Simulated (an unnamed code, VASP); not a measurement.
# Sn: VASP beside the unnamed code

One calculation is typed for both programs; each brings its own data sets. How far apart do they land? The two relaxations start from unlike cells of this crystal (the structure described is the unnamed code's start), so only their ends are compared.

Program: the unnamed code. Level of theory: plane waves, with VASP 6.6.1 beside it; PBEsol. Results are calculated unless marked as measured.

### Step 1. Set-up

Symmetry: Fd-3m, No. 227, cubic system. Conventional cell: a = 5.658 Å, b = 5.658 Å, c = 5.658 Å, α = 90.00°, β = 90.00°, γ = 90.00°. Sn has 4 Sn at 2.45 Å nearest.

Coordinates:

```xyz
16
Lattice="0.0000 5.6580 5.6580 5.6580 0.0000 5.6580 5.6580 5.6580 0.0000" Properties=species:S:1:pos:R:3 pbc="T T T"
Sn    2.8290    2.8290    2.8290
Sn    4.2435    4.2435    4.2435
Sn    5.6580    5.6580    2.8290
Sn    7.0725    7.0725    4.2435
Sn    5.6580    2.8290    5.6580
Sn    7.0725    4.2435    7.0725
Sn    8.4870    5.6580    5.6580
Sn    9.9015    7.0725    7.0725
Sn    2.8290    5.6580    5.6580
Sn    4.2435    7.0725    7.0725
Sn    5.6580    8.4870    5.6580
Sn    7.0725    9.9015    7.0725
Sn    5.6580    5.6580    8.4870
Sn    7.0725    7.0725    9.9015
Sn    8.4870    8.4870    8.4870
Sn    9.9015    9.9015    9.9015
```

### Step 2. VASP: relaxation of cell and atoms, PBEsol

The relaxed volume is the usual yardstick between codes: in a stiff, nearly cubic crystal its relative difference is about their pressure difference at one cell divided by the bulk modulus.

Lines of VASP's logs that name or quote its potential files are left out.

Contents of INCAR:

```
SYSTEM = Sn
PREC = Accurate
ENCUT = 500
EDIFF = 1E-07
NELM = 120
ISMEAR = -1
SIGMA = 0.02
LREAL = .FALSE.
ALGO = Normal
GGA = PS
NBANDS = 138
LORBIT = 11
LWAVE = .FALSE.
LCHARG = .FALSE.
ISIF = 3
IBRION = 2
NSW = 80
EDIFFG = -0.005
LASPH = .TRUE.
GGA_COMPAT = .FALSE.
NELMIN = 4
KPAR = 4
```

Contents of POSCAR:

```
Sn
1.0
    0.0000000000      6.5282340664      6.5282340664
    6.5282340664      0.0000000000      6.5282340664
    6.5282340664      6.5282340664      0.0000000000
Sn
16
Direct
    0.2500000000      0.2500000000      0.2500000000
    0.3750000000      0.3750000000      0.3750000000
    0.2500000000      0.2500000000      0.7500000000
    0.3750000000      0.3750000000      0.8750000000
    0.2500000000      0.7500000000      0.2500000000
    0.3750000000      0.8750000000      0.3750000000
    0.2500000000      0.7500000000      0.7500000000
    0.3750000000      0.8750000000      0.8750000000
    0.7500000000      0.2500000000      0.2500000000
    0.8750000000      0.3750000000      0.3750000000
    0.7500000000      0.2500000000      0.7500000000
    0.8750000000      0.3750000000      0.8750000000
    0.7500000000      0.7500000000      0.2500000000
    0.8750000000      0.8750000000      0.3750000000
    0.7500000000      0.7500000000      0.7500000000
    0.8750000000      0.8750000000      0.8750000000
```

Contents of KPOINTS:

```
Automatic mesh
0
Gamma
4 4 4
0 0 0
```

Potentials, in the order of the species: Sn_d (PBE family, release 64).

Launch:

```sh
mpirun -np 4 vasp_std
```

Numbers of over 12 decimals in the logs are rounded to 6 here.

Log:

```text
[banner, memory and clock lines left out]
running    4 mpi-ranks, on    1 nodes
 distrk:  each k-point on    1 cores,    4 groups
 distr:  one band on    1 cores,    1 groups

 POSCAR found type information on POSCAR Sn
 POSCAR found :  1 types and      16 ions
|                                                                             |
|               ----> ADVICE to this user running VASP <----                  |
|                                                                             |
|     You enforced a specific xc type in the INCAR file but a different       |
|     [... a line on the potential file left out ...]
|     I HOPE YOU KNOW WHAT YOU ARE DOING!                                     |
|                                                                             |

 LDA part: xc-table for (Slater+PW92), standard interpolation
 POSCAR, INCAR and KPOINTS ok, starting setup
 FFT: planning ... GRIDC
 FFT: planning ... GRID_SOFT
 FFT: planning ... GRID
 WAVECAR not read
 entering main loop
       N       E                     dE             d eps       ncg     rms          rms(c)
DAV:   1     0.283743190503E+04    0.28374E+04   -0.10168E+05  2280   0.233E+03
DAV:   2     0.493890518010E+03   -0.23435E+04   -0.22955E+04  2208   0.664E+02
DAV:   3    -0.201302125721E+02   -0.51402E+03   -0.48713E+03  2348   0.247E+02
DAV:   4    -0.667268089712E+02   -0.46597E+02   -0.45366E+02  2528   0.776E+01
DAV:   5    -0.683777491701E+02   -0.16509E+01   -0.16401E+01  2416   0.144E+01    0.972E+00
DAV:   6    -0.679002657336E+02    0.47748E+00   -0.11499E+00  2742   0.406E+00    0.494E+00
DAV:   7    -0.676438110136E+02    0.25645E+00   -0.39176E-01  2380   0.277E+00    0.752E-01
DAV:   8    -0.676474821299E+02   -0.36711E-02   -0.52660E-02  3078   0.779E-01    0.265E-01
DAV:   9    -0.676503404604E+02   -0.28583E-02   -0.38349E-03  2490   0.315E-01    0.851E-02
DAV:  10    -0.676508480108E+02   -0.50755E-03   -0.52708E-04  2448   0.865E-02    0.241E-02
DAV:  11    -0.676509261043E+02   -0.78093E-04   -0.14881E-04  2826   0.362E-02    0.105E-02
DAV:  12    -0.676509302771E+02   -0.41728E-05   -0.99280E-06  2550   0.116E-02    0.121E-03
DAV:  13    -0.676509305401E+02   -0.26307E-06   -0.55197E-07  1994   0.226E-03    0.442E-04
DAV:  14    -0.676509307904E+02   -0.25033E-06   -0.46342E-08  1404   0.957E-04    0.667E-05
DAV:  15    -0.676509307634E+02    0.27056E-07   -0.15818E-08  1344   0.641E-04
   1 F= -.67650931E+02 E0= -.67649692E+02  d E =-.676509E+02
 curvature:   0.00 expect dE= 0.000E+00 dE for cont linesearch  0.000E+00
 trial: gam= 0.00000 g(F)=  0.141E-45 g(S)=  0.217E-02 ort = 0.000E+00 (trialstep = 0.100E+01)
 search vector abs. value=  0.217E-02
 bond charge predicted
       N       E                     dE             d eps       ncg     rms          rms(c)
DAV:   1    -0.676997798258E+02   -0.48849E-01   -0.10662E+00  2788   0.670E+00    0.118E+00
DAV:   2    -0.676612114603E+02    0.38568E-01   -0.69519E-02  2702   0.172E+00    0.520E-01
DAV:   3    -0.676522858571E+02    0.89256E-02   -0.28200E-02  2762   0.103E+00    0.855E-02
DAV:   4    -0.676517498902E+02    0.53597E-03   -0.14061E-03  2436   0.190E-01    0.216E-02
DAV:   5    -0.676517301521E+02    0.19738E-04   -0.10348E-04  2692   0.553E-02    0.111E-02
DAV:   6    -0.676517267308E+02    0.34213E-05   -0.85507E-06  2296   0.113E-02    0.786E-03
DAV:   7    -0.676517180222E+02    0.87086E-05   -0.21693E-06  2474   0.568E-03    0.123E-03
DAV:   8    -0.676517176202E+02    0.40193E-06   -0.13137E-07  1592   0.166E-03    0.356E-04
DAV:   9    -0.676517180054E+02   -0.38518E-06   -0.42732E-08  1252   0.110E-03    0.277E-04
DAV:  10    -0.676517179617E+02    0.43736E-07   -0.88283E-09  1196   0.452E-04
   2 F= -.67651718E+02 E0= -.67650363E+02  d E =-.787198E-03
 trial-energy change:   -0.000787  1 .order   -0.000744   -0.002168    0.000680
 step:   0.7771(harm=  0.7613)  dis= 0.00000  next Energy=   -67.651793 (dE=-0.862E-03)
 bond charge predicted
       N       E                     dE             d eps       ncg     rms          rms(c)
DAV:   1    -0.676541722461E+02   -0.24542E-02   -0.52713E-02  2794   0.148E+00    0.264E-01
DAV:   2    -0.676522262259E+02    0.19460E-02   -0.34907E-03  2700   0.386E-01    0.116E-01
DAV:   3    -0.676517924528E+02    0.43377E-03   -0.13879E-03  2748   0.228E-01    0.192E-02
DAV:   4    -0.676517880530E+02    0.43997E-05   -0.68366E-05  2434   0.417E-02    0.465E-03
DAV:   5    -0.676517877403E+02    0.31276E-06   -0.49086E-06  2668   0.118E-02    0.245E-03
DAV:   6    -0.676517879315E+02   -0.19118E-06   -0.38430E-07  1622   0.245E-03    0.174E-03
DAV:   7    -0.676517891832E+02   -0.12518E-05   -0.12960E-07  1280   0.182E-03    0.376E-04
DAV:   8    -0.676517892184E+02   -0.35161E-07   -0.19331E-08  1188   0.682E-04
   3 F= -.67651789E+02 E0= -.67650463E+02  d E =-.858455E-03
 curvature:  -0.38 expect dE=-0.303E-06 dE for cont linesearch -0.303E-06
 trial: gam= 0.00000 g(F)=  0.646E-46 g(S)=  0.801E-06 ort =-0.417E-04 (trialstep = 0.955E+00)
 search vector abs. value=  0.801E-06
 reached required accuracy - stopping structural energy minimisation
```

Parts of OUTCAR (step 2):

```text
ion  position               nearest neighbor table
   1  0.250  0.250  0.250-   2 2.83   4 2.83   6 2.83  10 2.83
   2  0.375  0.375  0.375-   1 2.83   3 2.83   5 2.83   9 2.83
   3  0.250  0.250  0.750-   2 2.83   4 2.83   8 2.83  12 2.83
   4  0.375  0.375  0.875-   1 2.83   3 2.83   7 2.83  11 2.83
   5  0.250  0.750  0.250-   2 2.83   6 2.83   8 2.83  14 2.83
   6  0.375  0.875  0.375-   1 2.83   5 2.83   7 2.83  13 2.83
   7  0.250  0.750  0.750-   4 2.83   6 2.83   8 2.83  16 2.83
   8  0.375  0.875  0.875-   3 2.83   5 2.83   7 2.83  15 2.83
   9  0.750  0.250  0.250-   2 2.83  10 2.83  12 2.83  14 2.83
  10  0.875  0.375  0.375-   1 2.83   9 2.83  11 2.83  13 2.83
  11  0.750  0.250  0.750-   4 2.83  10 2.83  12 2.83  16 2.83
  12  0.875  0.375  0.875-   3 2.83   9 2.83  11 2.83  15 2.83
  13  0.750  0.750  0.250-   6 2.83  10 2.83  14 2.83  16 2.83
  14  0.875  0.875  0.375-   5 2.83   9 2.83  13 2.83  15 2.83
  15  0.750  0.750  0.750-   8 2.83  12 2.83  14 2.83  16 2.83
  16  0.875  0.875  0.875-   7 2.83  11 2.83  13 2.83  15 2.83

  LATTYP: Found a face centered cubic cell.
 ALAT       =    13.0564681328

 Subroutine GETGRP returns: Found 48 space group operations
 (whereof 24 operations were pure point group operations)

The static configuration has the point symmetry T_d .
 The point group associated with its full space group is O_h .

 Found      8 irreducible k-points:

   k-points           NKPTS =      8   k-points in BZ     NKDIM =      8   number of bands    NBANDS=    138

   dimension x,y,z NGX =    70 NGY =   70 NGZ =   70
   dimension x,y,z NGXF=   140 NGYF=  140 NGZF=  140

   ENCUT  =  500.0 eV  36.75 Ry    6.06 a.u.  16.83 16.83 16.83*2*pi/ulx,y,z

   NELECT =     224.0000    total number of electrons

 k-points in reciprocal lattice and weights: Automatic mesh
   0.00000000  0.00000000  0.00000000       0.016
   0.25000000  0.00000000  0.00000000       0.125
   0.50000000  0.00000000  0.00000000       0.062
   0.25000000  0.25000000  0.00000000       0.094
   0.50000000  0.25000000  0.00000000       0.375
  -0.25000000  0.25000000  0.00000000       0.188
   0.50000000  0.50000000  0.00000000       0.047
  -0.25000000  0.50000000  0.25000000       0.094

 average (electrostatic) potential at core
       1-101.5114       2-101.5114       3-101.5114       4-101.5114       5-101.5114
       6-101.5114       7-101.5114       8-101.5114       9-101.5114      10-101.5114
      11-101.5114      12-101.5114      13-101.5114      14-101.5114      15-101.5114
      16-101.5114

 E-fermi :   5.1683

 k-point     1 :       0.0000    0.0000    0.0000
  band No.  band energies     occupation
    ...
    110       4.4298      2.00000
    111       5.1657      1.06510
    112       5.1657      1.06510
    113       5.1657      1.06510
    114       5.1657      1.06510
    115       5.3556      0.00017
    116       5.3556      0.00017
    117       5.3556      0.00017
    118       6.0507      0.00000
    119       6.0507      0.00000
    ...

 k-point     2 :       0.2500    0.0000    0.0000
  band No.  band energies     occupation
    ...
    108       3.9117      2.00000
    109       4.2963      2.00000
    110       4.2963      2.00000
    111       5.0796      1.97659
    112       5.0796      1.97659
    113       5.2641      0.01653
    114       5.7773      0.00000
    115       6.1512      0.00000
    116       6.1512      0.00000
    117       6.1512      0.00000
    ...

 k-point     3 :       0.5000    0.0000    0.0000
  band No.  band energies     occupation
    ...
    108       3.4048      2.00000
    109       4.6235      2.00000
    110       4.6235      2.00000
    111       4.6235      2.00000
    112       4.6235      2.00000
    113       5.5345      0.00000
    114       5.5345      0.00000
    115       6.4871      0.00000
    116       6.4871      0.00000
    117       6.4871      0.00000
    ...

  Total       -0.0094075     -0.0094075     -0.0094075     -0.0000000      0.0000000     -0.0000000
  in kB       -0.0269943     -0.0269943     -0.0269943     -0.0000000      0.0000000     -0.0000000
  external PRESSURE =      -0.0269943 kB  Pullay stress =       0.0000000 kB

  energy-cutoff  :      500.00
  volume of cell :      558.36
      direct lattice vectors                 reciprocal lattice vectors
    -0.000000000  6.535721958  6.535721958    -0.076502642  0.076502642  0.076502642
     6.535721958  0.000000000  6.535721958     0.076502642 -0.076502642  0.076502642
     6.535721958  6.535721958 -0.000000000     0.076502642  0.076502642 -0.076502642

 POSITION                                       TOTAL-FORCE (eV/Angst)
 -----------------------------------------------------------------------------------
      3.26786      3.26786      3.26786         0.000000     -0.000000      0.000000
      4.90179      4.90179      4.90179        -0.000000     -0.000000     -0.000000
      6.53572      6.53572      3.26786         0.000000      0.000000      0.000000
      8.16965      8.16965      4.90179        -0.000000      0.000000     -0.000000
      6.53572      3.26786      6.53572         0.000000     -0.000000      0.000000
      8.16965      4.90179      8.16965        -0.000000     -0.000000     -0.000000
      9.80358      6.53572      6.53572         0.000000      0.000000      0.000000
     11.43751      8.16965      8.16965        -0.000000      0.000000     -0.000000
      3.26786      6.53572      6.53572         0.000000     -0.000000      0.000000
      4.90179      8.16965      8.16965        -0.000000      0.000000     -0.000000
      6.53572      9.80358      6.53572         0.000000      0.000000      0.000000
      8.16965     11.43751      8.16965        -0.000000      0.000000     -0.000000
      6.53572      6.53572      9.80358         0.000000     -0.000000      0.000000
      8.16965      8.16965     11.43751        -0.000000     -0.000000     -0.000000
      9.80358      9.80358      9.80358         0.000000      0.000000      0.000000
     11.43751     11.43751     11.43751        -0.000000      0.000000     -0.000000
 -----------------------------------------------------------------------------------
    total drift:                               -0.000001     -0.000001     -0.000001

  FREE ENERGIE OF THE ION-ELECTRON SYSTEM (eV)
  ---------------------------------------------------
  free  energy   TOTEN  =       -67.6517892184 eV

  energy  without entropy=      -67.6491362836  energy(sigma->0) =      -67.65046275

 reached required accuracy - stopping structural energy minimisation

 total charge
# of ion       s       p       d       tot
------------------------------------------
    1        1.164   1.193   9.968  12.325
    2        1.164   1.193   9.968  12.325
    3        1.164   1.193   9.968  12.325
    4        1.164   1.193   9.968  12.325
    5        1.164   1.193   9.968  12.325
    6        1.164   1.193   9.968  12.325
    7        1.164   1.193   9.968  12.325
    8        1.164   1.193   9.968  12.325
    9        1.164   1.193   9.968  12.325
   10        1.164   1.193   9.968  12.325
   11        1.164   1.193   9.968  12.325
   12        1.164   1.193   9.968  12.325
   13        1.164   1.193   9.968  12.325
   14        1.164   1.193   9.968  12.325
   15        1.164   1.193   9.968  12.325
   16        1.164   1.193   9.968  12.325
--------------------------------------------------
tot         18.618  19.086 159.490 197.194

[... 3 further parts left out ...]
```

[end of part 1 of 2]

[Lines on the potential files, build, host, timing and source positions are cut from VASP's logs without a mark.]

[Logs are printed without paths, hosts, clocks, repeated set-up lines and the standing remarks that a program may print on its own settings, such as how far it seeks lower states.]

[Hosts, paths, dates, database ids (printed as entryN), source tags and the programs' standing remarks are cut or masked in the printed files.]

[VASP runs that did not converge can be left out without a line of their own.]
